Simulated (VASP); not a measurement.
Elastic constants (GPa) of a crystal from VASP 6.6.1 with PBE GGA with D3 dispersion (Becke-Johnson damping), VASP's PBE PAW potentials (set 64):

```tsv
	xx	yy	zz	yz	xz	xy
xx	434.3	136.8	136.8	0.0	0.0	0.0
yy	136.8	434.3	136.8	0.0	0.0	0.0
zz	136.8	136.8	434.3	0.0	0.0	0.0
yz	0.0	0.0	0.0	95.9	0.0	0.0
xz	0.0	0.0	0.0	0.0	95.9	0.0
xy	0.0	0.0	0.0	0.0	0.0	95.9
```

Finite-difference elastic constants of metals are sensitive to mesh and smearing; shear constants can be off by tens of GPa.

Q: Work out the Voigt, Reuss and Hill moduli, Young's modulus and Poisson's ratio.

A: All eigenvalues are positive (smallest 95.9 GPa), so the crystal is stable. K_V = (C11+C22+C33+2(C12+C13+C23))/9 = (1302.9 + 2×410.4)/9 = 236.0 GPa; G_V = (1302.9 − 410.4 + 3×287.7)/15 = 117.0 GPa. From the compliances, K_R = 236.0 GPa and G_R = 111.8 GPa. Hill: K = 236.0 GPa, G = 114.4 GPa, E = 9KG/(3K+G) = 295.5 GPa, ν = (3K−2G)/(2(3K+G)) = 0.291. K/G = 2.06, above Pugh's 1.75; universal anisotropy A^U = 0.23.

Q: With a density of 8.79 g/cm³, what are the mean sound speeds?

A: v_l = √((K+4G/3)/ρ) = 6.65 km/s and v_t = √(G/ρ) = 3.61 km/s. The crystal is TiRu (space group Pm-3m), cubic.

The structure comes from a measured TiRu entry (Pm-3m) of the Crystallography Open Database, whose conditions weren't checked. It was relaxed first.
